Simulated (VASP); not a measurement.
Set up this calculation in VASP 6.6.1, as the native input.

```
Task                   : work function
Functional             : PBE
Potentials or basis    : VASP PAW PBE potentials, release 64 (Ru_pv, Rh_pv)
Cutoff                 : 520 eV
k mesh                 : 14 × 14 × 1
Occupations            : methfessel-paxton, width 0.1 eV
Spin                   : no spin polarisation
Dipole correction      : yes
Further INCAR settings : ALGO = Fast; EDIFF = 1e-06
```

The structure of Ru3Rh2 (an interface model) lies in POSCAR:

```
Ru3Rh2                                  
1.0
    2.7193470000      0.0000000000      0.0000000000
   -1.3596735000      2.3550235400      0.0000000000
    0.0000000000      0.0000000000     32.1226475300
  Ru              Rh            
     6     4
Selective dynamics
Direct
     0.3333330000000032    0.6666669999999968    0.1867841099999978   F   F   F
     0.6666669999999968    0.3333330000000032    0.2508953705230920   T   T   T
     0.3333330000000032    0.6666669999999968    0.3176744011701634   T   T   T
     0.6666669999999968    0.3333330000000032    0.3857805572717369   T   T   T
     0.3333330000000032    0.6666669999999968    0.4520956647684100   T   T   T
     0.6666669999999968    0.3333330000000032    0.5173410556755409   T   T   T
     0.6666669999999968    0.3333330000000032    0.5945402521627794   T   T   T
     0.3333340000000007    0.6666659999999993    0.6634083538979141   T   T   T
     0.0000000000000000    0.0000000000000000    0.7317935960765884   T   T   T
     0.6666669999999968    0.3333330000000032    0.7988329509618597   T   T   T
```

The cell was built by a generator and needn't be a form met in nature.

The input as run:

INCAR

```
PREC = Accurate
ENCUT = 520
EDIFF = 1E-6
ISMEAR = 1
SIGMA = 0.1
LREAL = False
LASPH = True
NELM = 100
ALGO = Fast
ISIF = 2
LWAVE = False
LCHARG = True
LDIPOL = True
IDIPOL = 3
DIPOL = 0.5 0.5 0.497
GGA = PE
LELF = True
LVHAR = True
LVACPOTAV = True
```

KPOINTS

```
Automatic mesh
0
Gamma
  14 14 1
```

Potentials or basis: VASP PAW PBE potentials, release 64 (Ru_pv, Rh_pv).

Run with:

```sh
$ cat potpaw_PBE.64/Ru_pv/POTCAR potpaw_PBE.64/Rh_pv/POTCAR > POTCAR
$ mpirun -np 1 vasp_std > vasp.out
```

Results of the run:

- Largest force: 0.015 eV/Å
- Band gap on the k mesh: none (metal or under the smearing width)
- Work function of the upper face: 5.14 eV
- Work function of the lower face: 5.01 eV

Wall time 17 min on 1 thread of Intel(R) Xeon(R) Platinum 8488C (Sapphire Rapids), with other jobs on the host, peak memory 0.49 GiB.
